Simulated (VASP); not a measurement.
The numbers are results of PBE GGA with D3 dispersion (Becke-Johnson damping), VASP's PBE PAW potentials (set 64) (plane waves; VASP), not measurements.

VASP input:

INCAR:
```
SYSTEM = MoS2 on Ru
PREC = Normal
ENCUT = 350
EDIFF = 1E-6
NELM = 100
ALGO = Normal
LREAL = Auto
LASPH = .TRUE.
ISMEAR = 1
SIGMA = 0.1
GGA = PE
IVDW = 12
LMAXMIX = 4
LWAVE = .FALSE.
LCHARG = .FALSE.
NELMIN = 4
LDIPOL = .TRUE.
IDIPOL = 3
DIPOL = 0.5 0.5 0.5
SYMPREC = 1E-4
LVHAR = .TRUE.
LORBIT = 11
```

**POSCAR**
```
MoS2 on Ru
1.0
  5.4732800000   0.0000000000   0.0000000000
 -2.7366400000   4.7400000000   0.0000000000
  0.0000000000   0.0000000000  27.4934000000
Ru Mo S
16 3 6
Cart
  1.3818741357   0.7834554030   7.8864821034
  1.3840823803   0.7763295723  12.0401820886
  0.0053926482   1.5755561603   9.9158707372
  0.0888428715   1.5778059719  14.0909866376
 -0.0000027366   3.1600015800   7.8751420959
 -0.0000027366   3.1600015800  12.0204853000
 -1.3748593285   3.9475517491   9.9158707372
 -1.4146360464   3.8741568226  14.0909866376
  4.1038479822   0.8050152655   7.8864821034
  4.1089150094   0.8104905774  12.0401820886
  2.7366427366   1.5799984200   9.9040094934
  2.7366427366   1.5799984200  14.0691679359
  2.7241896722   3.1515340715   7.8864821034
  2.7169143996   3.1531845907  12.0401820886
  1.3694748903   3.9568873507   9.9158707372
  1.3258013848   4.0280324655  14.0909866376
  1.8216551918   0.0017621993  17.9388395827
  1.8273385133   3.1615190682  17.9388395827
  4.5609262949   1.5767187325  17.9388395827
  0.9121883866   1.5820570148  19.5038302990
  0.8976772255   1.5837670693  16.3409496866
  0.9104443801   4.7389498876  19.5038302990
  0.9162190099   4.7255278254  16.3409496866
 -1.8226327659   3.1589930971  19.5038302990
 -1.8138962353   3.1707051053  16.3409496866
```

File KPOINTS:
```
kpoints
0
Gamma
  5 5 1
0 0 0
```

POTCAR, in this order: Ru Mo S (PBE.64 set). Program: vasp_std. Read from the step before: WAVECAR.

Output of the run:

OUTCAR:
```
 ion  position               nearest neighbor table
   1  0.335  0.165  0.287-  11 2.56   7 2.57   3 2.58   9 2.72  13 2.72   5 2.72   5 2.75   9 2.75
                            13 2.75
   2  0.335  0.164  0.438-   4 2.55  12 2.57   8 2.63   7 2.64  11 2.65   3 2.66   6 2.72  10 2.73
                            14 2.73  10 2.75  14 2.75   6 2.76
   3  0.167  0.332  0.361-   9 2.57   1 2.58   5 2.58   6 2.63  10 2.64   2 2.66  15 2.73   7 2.73
                            11 2.73  11 2.74   7 2.74  15 2.74
   4  0.183  0.333  0.513-  21 2.39   2 2.55   6 2.61  10 2.63  12 2.65  16 2.74   8 2.74   8 2.74
                            16 2.74  12 2.83
   5  0.333  0.667  0.286-   7 2.58  15 2.58   3 2.58  13 2.72   9 2.72   1 2.72  13 2.75   1 2.75
                             9 2.75
   6  0.333  0.667  0.437-   8 2.61  16 2.61   4 2.61   7 2.63  15 2.63   3 2.63  14 2.72  10 2.72
                             2 2.72  14 2.76   2 2.76  10 2.76
   7  0.165  0.833  0.361-   1 2.57  13 2.58   5 2.58   6 2.63   2 2.64  14 2.66  15 2.73   3 2.73
                            11 2.73  11 2.74  15 2.74   3 2.74
   8  0.150  0.817  0.513-  25 2.39  14 2.55   6 2.61   2 2.63  12 2.65  16 2.74   4 2.74  16 2.74
                             4 2.74  12 2.83
   9  0.835  0.170  0.287-  11 2.56   3 2.57  15 2.58   1 2.72  13 2.72   5 2.72   5 2.75   1 2.75
                            13 2.75
  10  0.836  0.171  0.438-  16 2.55  12 2.57   4 2.63   3 2.64  11 2.65  15 2.66   6 2.72   2 2.73
                            14 2.73   2 2.75  14 2.75   6 2.76
  11  0.667  0.333  0.360-   9 2.56   1 2.56  13 2.56  10 2.65   2 2.65  14 2.65   3 2.73  15 2.73
                             7 2.73   3 2.74   7 2.74  15 2.74
  12  0.667  0.333  0.512-  10 2.57   2 2.57  14 2.57   4 2.65  16 2.65   8 2.65   4 2.83   8 2.83
                            16 2.83  23 2.92  25 2.92  21 2.92
  13  0.830  0.665  0.287-  11 2.56  15 2.57   7 2.58   9 2.72   1 2.72   5 2.72   5 2.75   1 2.75
                             9 2.75
  14  0.829  0.665  0.438-   8 2.55  12 2.57  16 2.63  15 2.64  11 2.65   7 2.66   6 2.72  10 2.73
                             2 2.73   2 2.75  10 2.75   6 2.76
  15  0.668  0.835  0.361-  13 2.57   9 2.58   5 2.58   6 2.63  14 2.64  10 2.66   7 2.73   3 2.73
                            11 2.73  11 2.74   7 2.74   3 2.74
  16  0.667  0.850  0.513-  23 2.39  10 2.55   6 2.61  14 2.63  12 2.65   8 2.74   4 2.74   8 2.74
                             4 2.74  12 2.83
  17  0.333  0.000  0.652-  20 2.40  24 2.40  22 2.40  25 2.41  23 2.43  21 2.43  19 3.16  18 3.16
                            19 3.16  18 3.16  18 3.17  19 3.17
  18  0.667  0.667  0.652-  24 2.40  22 2.40  20 2.40  23 2.41  21 2.43  25 2.43  17 3.16  19 3.16
                            19 3.16  17 3.16  17 3.17  19 3.17
  19  1.000  0.333  0.652-  22 2.40  20 2.40  24 2.40  21 2.41  25 2.43  23 2.43  17 3.16  18 3.16
                            17 3.16  18 3.16  18 3.17  17 3.17
  20  0.334  0.334  0.709-  17 2.40  19 2.40  18 2.40
  21  0.331  0.334  0.594-   4 2.39  19 2.41  18 2.43  17 2.43  12 2.92
  22  0.666  1.000  0.709-  19 2.40  18 2.40  17 2.40
  23  0.666  0.997  0.594-  16 2.39  18 2.41  17 2.43  19 2.43  12 2.92
  24  0.000  0.666  0.709-  18 2.40  17 2.40  19 2.40
  25  0.003  0.669  0.594-   8 2.39  17 2.41  19 2.43  18 2.43  12 2.92
  LATTYP: Found a hexagonal cell.
 ALAT       =     5.4732800000
 C/A-ratio  =     5.0232036366
 Subroutine PRICEL returns:
 Original cell was already a primitive cell.
 Subroutine GETGRP returns: Found  3 space group operations
The static configuration has the point symmetry C_3 .
The dynamic configuration has the point symmetry C_3 .
 Subroutine INISYM returns: Found  3 space group operations
 Subroutine IBZKPT returns following result:
 Found      5 irreducible k-points:

 Following reciprocal coordinates:
            Coordinates               Weight
  0.000000  0.000000  0.000000      1.000000
  0.200000  0.000000  0.000000      6.000000
  0.400000  0.000000  0.000000      6.000000
  0.200000  0.200000  0.000000      6.000000
  0.400000  0.200000  0.000000      6.000000
   k-points           NKPTS =      5   k-points in BZ     NKDIM =      5   number of bands    NBANDS=    109
   number of dos      NEDOS =    301   number of ions     NIONS =     25
   total plane-waves  NPLWV =  98784
   dimension x,y,z NGX =    28 NGY =   28 NGZ =  126
   dimension x,y,z NGXF=    56 NGYF=   56 NGZF=  252
   ions per type =              16   3   6
   PREC   = normal    normal or accurate (medium, high low for compatibility)
   ISTART =      1    job   : 0-new  1-cont  2-samecut
   ICHARG =      0    charge: 1-file 2-atom 10-const
   ISPIN  =      1    spin polarized calculation?
   LNONCOLLINEAR =      F non collinear calculations
...
```

### OSZICAR
```
       N       E                     dE             d eps       ncg     rms          rms(c)
DAV:   1    -0.206146287438E+03   -0.20615E+03   -0.21027E-02  2028   0.529E-01    0.550E-01
DAV:   2    -0.207621870479E+03   -0.14756E+01   -0.47819E+00  2036   0.881E+00    0.884E+00
DAV:   3    -0.206125639653E+03    0.14962E+01   -0.31519E+00  2044   0.799E+00    0.482E-01
DAV:   4    -0.206139836750E+03   -0.14197E-01   -0.22196E-01  1596   0.102E+00    0.285E-01
DAV:   5    -0.206140085580E+03   -0.24883E-03   -0.18386E-02  1420   0.435E-01    0.119E-01
DAV:   6    -0.206140006133E+03    0.79447E-04   -0.25525E-03  1564   0.206E-01    0.782E-02
DAV:   7    -0.206139965964E+03    0.40169E-04   -0.36044E-04  1372   0.653E-02    0.406E-02
DAV:   8    -0.206139962585E+03    0.33787E-05   -0.11014E-04  1948   0.310E-02    0.358E-02
DAV:   9    -0.206139953262E+03    0.93233E-05   -0.66189E-05  1588   0.276E-02    0.212E-02
DAV:  10    -0.206139953509E+03   -0.24715E-06   -0.22893E-05  1596   0.180E-02    0.178E-02
DAV:  11    -0.206139953369E+03    0.14026E-06   -0.85812E-06  1348   0.130E-02
   1 F= -.21821198E+03 E0= -.21821391E+03  d E =0.580785E-02
```

File OUTCAR:
```
------------------------ aborting loop because EDIFF is reached ----------------------------------------
 Edisp (eV)  -12.07203
  FORCE on cell =-STRESS in cart. coord.  units (eV):
  Direction    XX          YY          ZZ          XY          YZ          ZX
  --------------------------------------------------------------------------------------
  Total     -19.22725   -19.22726    -3.39161     0.00000    -0.00000     0.00000
  in kB     -43.18902   -43.18903    -7.61837     0.00000    -0.00000     0.00000
  external pressure =      -31.33 kB  Pullay stress =        0.00 kB
  volume of cell :      713.27
      direct lattice vectors                 reciprocal lattice vectors
     5.473280000  0.000000000  0.000000000     0.182705800  0.105485232  0.000000000
    -2.736640000  4.740000000  0.000000000     0.000000000  0.210970464  0.000000000
     0.000000000  0.000000000 27.493400000     0.000000000  0.000000000  0.036372366
 POSITION                                       TOTAL-FORCE (eV/Angst)
 -----------------------------------------------------------------------------------
      1.38187      0.78346      7.88648        -0.024655      0.027181      0.011961
      1.38408      0.77633     12.04018        -0.010347     -0.020772     -0.022214
      0.00539      1.57556      9.91587         0.004350      0.004142      0.039100
      0.08884      1.57781     14.09099        -0.041933      0.024369      0.018234
     -0.00000      3.16000      7.87514        -0.000000      0.000000      0.046041
     -0.00000      3.16000     12.02049        -0.000000      0.000000      0.093634
     -1.37486      3.94755      9.91587         0.001412     -0.005838      0.039100
     -1.41464      3.87416     14.09099         0.042071      0.024131      0.018234
      4.10385      0.80502      7.88648        -0.011212     -0.034942      0.011961
      4.10892      0.81049     12.04018         0.023162      0.001425     -0.022214
      2.73664      1.58000      9.90401        -0.000000      0.000000      0.098039
      2.73664      1.58000     14.06917        -0.000000      0.000000      0.015046
      2.72419      3.15153      7.88648         0.035867      0.007761      0.011961
      2.71691      3.15318     12.04018        -0.012815      0.019347     -0.022214
      1.36947      3.95689      9.91587        -0.005762      0.001696      0.039100
      1.32580      4.02803     14.09099        -0.000137     -0.048500      0.018234
      1.82166      0.00176     17.93884         0.014179      0.015278      0.025921
      1.82734      3.16152     17.93884         0.006142     -0.019918      0.025921
      4.56093      1.57672     17.93884        -0.020320      0.004640      0.025921
      0.91219      1.58206     19.50383        -0.013750      0.005400     -0.050077
      0.89768      1.58377     16.34095        -0.001304     -0.005155     -0.107178
      0.91044      4.73895     19.50383         0.002199     -0.014608     -0.050077
      0.91622      4.72553     16.34095         0.005117      0.001448     -0.107178
     -1.82263      3.15899     19.50383         0.011552      0.009208     -0.050077
     -1.81390      3.17071     16.34095        -0.003812      0.003707     -0.107178
 -----------------------------------------------------------------------------------
    total drift:                               -0.000014      0.000028     -0.017059
  FREE ENERGIE OF THE ION-ELECTRON SYSTEM (eV)
  ---------------------------------------------------
  free  energy   TOTEN  =      -218.2119787418 eV

  energy  without entropy=     -218.2177865901  energy(sigma->0) =     -218.21391469

 total charge

# of ion       s       p       d       tot
------------------------------------------
    1        0.608   0.589   6.564   7.761
    2        0.637   0.824   6.601   8.062
    3        0.638   0.827   6.597   8.062
    4        0.597   0.703   6.643   7.944
    5        0.602   0.582   6.555   7.739
    6        0.636   0.820   6.593   8.049
    7        0.638   0.827   6.597   8.062
    8        0.597   0.703   6.643   7.944
    9        0.608   0.589   6.564   7.761
   10        0.637   0.824   6.601   8.062
   11        0.642   0.833   6.596   8.071
   12        0.593   0.626   6.649   7.868
   13        0.608   0.589   6.564   7.761
   14        0.637   0.824   6.601   8.062
   15        0.638   0.827   6.597   8.062
   16        0.597   0.703   6.643   7.944
   17        0.410   0.589   4.439   5.438
   18        0.410   0.589   4.439   5.438
   19        0.410   0.589   4.439   5.438
   20        1.364   2.331   0.000   3.695
   21        1.344   2.338   0.000   3.682
   22        1.364   2.331   0.000   3.695
   23        1.344   2.338   0.000   3.682
   24        1.364   2.331   0.000   3.695
   25        1.344   2.338   0.000   3.682
--------------------------------------------------
tot         19.272  27.462 118.925 165.660
```
(Selected blocks of OUTCAR.)

This is a single-point run, converged electronically, on a geometry that is not fully relaxed: forces of up to 0.107 eV/Å remain.

The cell is a stack of two materials on one in-plane lattice, with the Ru stretched to fit the MoS2, so the stress is not that of a relaxed slab.
